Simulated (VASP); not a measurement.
Computed with vdW-DF-cx, VASP's PBE PAW potentials (set 64) (plane waves; VASP).

A VASP calculation is set up with these files.

**KPOINTS**
```
Automatic mesh
0
Gamma
6 6 3
0 0 0
```

File POSCAR:
```
CdS
1
    2.0700000000    -3.5853450000     0.0000000000
    2.0700000000     3.5853450000     0.0000000000
    0.0000000000     0.0000000000     6.7200000000
Cd S
2 2
Direct
  0.6666670000   0.3333330000   0.5000000000
  0.3333330000   0.6666670000   0.0000000000
  0.6666670000   0.3333330000   0.8770000000
  0.3333330000   0.6666670000   0.3770000000
```

### INCAR
```
SIGMA  =  0.05   ! width (eV)
ISMEAR  =  0   ! Gaussian
ISIF  =  3
IBRION  =  2
LASPH  =  .TRUE.   ! aspherical one-centre terms
AGGAC  =  0.0
LUSE_VDW  =  .TRUE.
LWAVE  =  .FALSE.
ENCUT  =  520   ! plane-wave cut-off (eV)
NELM  =  100   ! most electronic steps
EDIFFG  =  -0.02   ! ionic stop
LCHARG  =  .FALSE.
LMAXMIX  =  4
LREAL  =  .FALSE.   ! projection in real space or not
ALGO  =  Normal   ! blocked Davidson
GGA  =  CX
NSW  =  60   ! most ionic steps
SYSTEM  =  CdS
EDIFF  =  1E-6   ! SCF stop (eV)
PREC  =  Accurate
```

POTCAR, in this order: Cd S (PBE.64 set). Program: vasp_std.

Q: What does the run give for the energy per atom (σ→0), volume per atom, band gap (on the k-mesh)?

A: 
* **energy per atom (σ→0)**: -0.768 eV/atom
* **band gap (on the k-mesh)**: 1.10 eV
* **volume per atom**: 25.16 Å³/atom

**OSZICAR**
```
...
       N       E                     dE             d eps       ncg     rms          rms(c)
DAV:   1    -0.307385869129E+01   -0.28943E-02   -0.60694E-02   652   0.274E+00    0.399E-01
DAV:   2    -0.307139457701E+01    0.24641E-02   -0.67479E-03   652   0.108E+00    0.140E-01
DAV:   3    -0.307114709985E+01    0.24748E-03   -0.79908E-04   700   0.257E-01    0.119E-01
DAV:   4    -0.307112560132E+01    0.21499E-04   -0.42732E-05   646   0.606E-02    0.288E-02
DAV:   5    -0.307112037882E+01    0.52225E-05   -0.30877E-05   778   0.659E-02    0.101E-02
DAV:   6    -0.307112130410E+01   -0.92528E-06   -0.31532E-06   560   0.179E-02
   3 F= -.30711213E+01 E0= -.30711213E+01  d E =-.145789E-02
```

The compound is CdS in the wurtzite structure. This run relaxes it. Symmetry was kept, so distortions that lower it aren't found.
